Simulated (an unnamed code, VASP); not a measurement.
# Si7Mo3S6O14 (amorphous SiO2 against MoS2, 12.1 A) in two plane-wave programs, part 2 of 2

One calculation is typed for both programs; each brings its own data sets. How far apart do they land? Of the first pair: The structure shown is the start of the unnamed-code relaxation below; VASP solves that cell, so the two are compared at the walk's first step.

VASP 6.6.1 and the unnamed code.

So far: Starting point; the unnamed code: relaxation, PBE with D3(BJ); VASP: single point, PBE with D3(BJ), start cell, pair 1.

### 4. Differences

Known differences besides the potentials themselves: the cutoff is 420 eV in the unnamed code and 520 eV in VASP (PREC = Accurate, projectors in real space). Total energies have different zeros and are not compared.

Forces on 7 of the 120 atoms, those with the largest forces and the largest differences (eV/Å; atoms numbered as in POSCAR):

```
atom         unnamed x, y, z            VASP x, y, z
Si39    0.484, 0.687, -3.329    0.491, 0.624, -3.196
Si54  -0.906, -0.286, -2.095  -0.838, -0.254, -1.996
Si56    2.874, -0.033, 0.118     2.966, 0.037, 0.111
 O71    -0.699, 0.876, 0.977    -0.939, 1.055, 1.022
 O74   -0.329, -0.140, 1.975   -0.296, -0.093, 1.828
 O93   1.015, -0.890, -0.456   1.165, -1.082, -0.628
 O95   -0.857, 2.298, -0.116   -0.874, 2.360, -0.120
```

The forces differ by 36 meV/Å r.m.s., which is 8.3 % of the r.m.s. force of 0.432 eV/Å (both taken over all components).

### 5. The unnamed code: relaxation, PBE with D3(BJ)

This run makes the geometry at which the two programs are then compared. The cell compared in this pair holds 1876.99 Å³, against 1983.53 Å³ for the pair before.

The structure compared here is the end of the unnamed-code relaxation.

This is the run of step 2 again, met here at its other cell.

### 6. VASP: single point, PBE with D3(BJ), cell relaxed in part, pair 2

The same cell, functional, mesh and smearing now go to VASP, with its own data sets.

The input, INCAR:

```
SYSTEM = Si7Mo3S6O14
PREC = Accurate
ENCUT = 600
EDIFF = 1E-06
NELM = 120
ISMEAR = -1
SIGMA = 0.025
LREAL = Auto
ALGO = Normal
GGA = PE
IVDW = 12
NBANDS = 464
LASPH = .TRUE.
LORBIT = 11
LWAVE = .FALSE.
LCHARG = .FALSE.
ISIF = 2
GGA_COMPAT = .FALSE.
EFERMI = MIDGAP
NCORE = 4
```

The input, POSCAR:

```
Si7Mo3S6O14
1.0
    9.5400000000      0.0000000000      0.0000000000
    0.0000000000     11.0158400000      0.0000000000
    0.0000000000      0.0000000000     17.8606420000
Mo S Si O
12 24 28 56
Direct
    0.9417500000      0.0022400000      0.1260200000
    0.1081900000      0.2528600000      0.1269800000
    0.9420300000      0.5030000000      0.1272800000
    0.1076300000      0.7517500000      0.1282600000
    0.2708700000      0.0014800000      0.1261000000
    0.4407100000      0.2584100000      0.1264200000
    0.2729600000      0.5044100000      0.1272300000
    0.4408800000      0.7546100000      0.1295400000
    0.6119400000      0.0015800000      0.1279100000
    0.7742500000      0.2536300000      0.1276600000
    0.6083200000      0.5066900000      0.1280300000
    0.7766400000      0.7526800000      0.1293500000
    0.1060500000      0.0846300000      0.2134600000
    0.1064400000      0.0858900000      0.0392800000
    0.9417900000      0.3355100000      0.2147900000
    0.9406100000      0.3358100000      0.0398700000
    0.1071600000      0.5850600000      0.2156600000
    0.1070600000      0.5863300000      0.0397000000
    0.9432600000      0.8366100000      0.2160500000
    0.9414200000      0.8336800000      0.0401200000
    0.4393300000      0.0869000000      0.2117800000
    0.4440900000      0.0872600000      0.0431200000
    0.2739000000      0.3372300000      0.2144500000
    0.2729700000      0.3387600000      0.0391600000
    0.4395800000      0.5866300000      0.2161400000
    0.4408700000      0.5890500000      0.0410300000
    0.2723400000      0.8372900000      0.2160700000
    0.2739300000      0.8328700000      0.0407600000
    0.7777200000      0.0854300000      0.2145400000
    0.7757400000      0.0858700000      0.0402300000
[... 84 atom lines left out ...]
    0.9934100000      0.4738500000      0.4158200000
    0.2504700000      0.0566700000      0.7404200000
    0.5727800000      0.2199300000      0.4730300000
    0.0514900000      0.3798000000      0.6298800000
    0.7049100000      0.6614000000      0.5396500000
    0.7730700000      0.6050700000      0.3954500000
```

The input, KPOINTS:

```
Automatic mesh
0
Gamma
1 1 1
0 0 0
```

The projector-augmented-wave data sets are Mo_sv, S, Si and O (PBE family, release 64).

The run is started by

```bash
mpirun -np 16 vasp_gam
```

Numbers of over 12 decimals in the logs are rounded to 6 here.

Log:

```text
[... set-up lines as in an earlier step ...]
 entering main loop
       N       E                     dE             d eps       ncg     rms          rms(c)
DAV:   1     0.848827673481E+04    0.84883E+04   -0.49737E+05   984   0.181E+03
DAV:   2    -0.212624447800E+03   -0.87009E+04   -0.83903E+04  1104   0.426E+02
DAV:   3    -0.978407849273E+03   -0.76578E+03   -0.75629E+03  1096   0.125E+02
DAV:   4    -0.999773573744E+03   -0.21366E+02   -0.21202E+02  1096   0.215E+01
[...]
DAV:  20    -0.895179634417E+03    0.47323E-05   -0.23857E-05  1008   0.124E-02    0.928E-03
DAV:  21    -0.895179631350E+03    0.30668E-05   -0.37183E-06   944   0.611E-03    0.453E-03
DAV:  22    -0.895179631361E+03   -0.10441E-07   -0.24720E-06   744   0.459E-03
   1 F= -.92000642E+03 E0= -.92000642E+03  d E =-.349029E-06
```

Hardware: 16 MPI ranks of Intel Xeon Platinum 8488C (Sapphire Rapids), shared host.

From OUTCAR (step 6):

```text
  FREE ENERGIE OF THE ION-ELECTRON SYSTEM (eV)
  ---------------------------------------------------
  free  energy   TOTEN  =      -920.0064170681 eV

  energy  without entropy=     -920.0064167191  energy(sigma->0) =     -920.00641689

[... 1 part as in an earlier step ...]
```

The run ends at a pressure of 0.08 GPa, with forces up to 0.19 eV/Å.

### 7. Differences

What differs besides the data sets and the points named for the pairs above, as far as they apply: the cutoff is 420 eV in the unnamed code and 600 eV in VASP (PREC = Accurate, projectors in real space). Total energies have different zeros and are not compared.

Both answers:

```
              quantity  unnamed  VASP  difference
        pressure (GPa)    0.14   0.08       +0.06
gap on the k mesh (eV)   0.743  0.786      -0.044
```

Forces on 7 of the 120 atoms, those with the largest forces and the largest differences (eV/Å; atoms numbered as in POSCAR):

```
atom        unnamed x, y, z           VASP x, y, z
Si39   0.009, 0.000, -0.013   0.021, -0.101, 0.095
Si45    0.010, 0.000, 0.003    0.016, 0.022, 0.168
Si54  -0.011, 0.002, -0.007    0.052, 0.050, 0.087
 O71    0.003, 0.007, 0.004  -0.171, 0.088, -0.020
 O74   -0.002, 0.002, 0.003   0.026, 0.080, -0.118
 O93   -0.001, 0.002, 0.005  0.096, -0.108, -0.092
O117    0.005, 0.000, 0.008   -0.024, 0.017, 0.112
```

The forces differ by 31 meV/Å r.m.s., where the r.m.s. force is 0.007 eV/Å in the unnamed code and 0.031 eV/Å in VASP: the atoms lie near their places of rest in the unnamed code, so a percentage would say little (all taken over all components). A gap on the mesh is an upper bound, since the band edges may lie between its points.

### 8. Summary of results

```
r.m.s. force difference (single point, PBE with D3(BJ), start cell, pair 1)                   : 8.3 % of the r.m.s. force
r.m.s. force difference (single point, PBE with D3(BJ), cell relaxed in part, pair 2)         : 31 meV/Å
difference in gap on the k mesh (single point, PBE with D3(BJ), cell relaxed in part, pair 2) : -0.044 eV
```

**Reading.** The r.m.s. force difference is 8.3 % of the r.m.s. force (single point, PBE with D3(BJ), start cell, pair 1), beyond the 3 % picked in this series as the mark of a large difference. What causes the difference of the single point, PBE with D3(BJ), start cell, pair 1 pair stays open here. What causes the difference of the single point, PBE with D3(BJ), cell relaxed in part, pair 2 pair stays open here. Such differences can come from data sets, numerical settings and the points named under the comparisons, not from the functional's error against experiment.

[Lines on the potential files, build, host, timing and source positions are cut from VASP's logs without a mark.]

[Logs are printed without paths, hosts, clocks, repeated set-up lines and the standing remarks that a program may print on its own settings, such as how far it seeks lower states.]

[Hosts, paths, dates, database ids (printed as entryN), source tags and the programs' standing remarks are cut or masked in the printed files.]

[VASP runs that did not converge can be left out without a line of their own.]
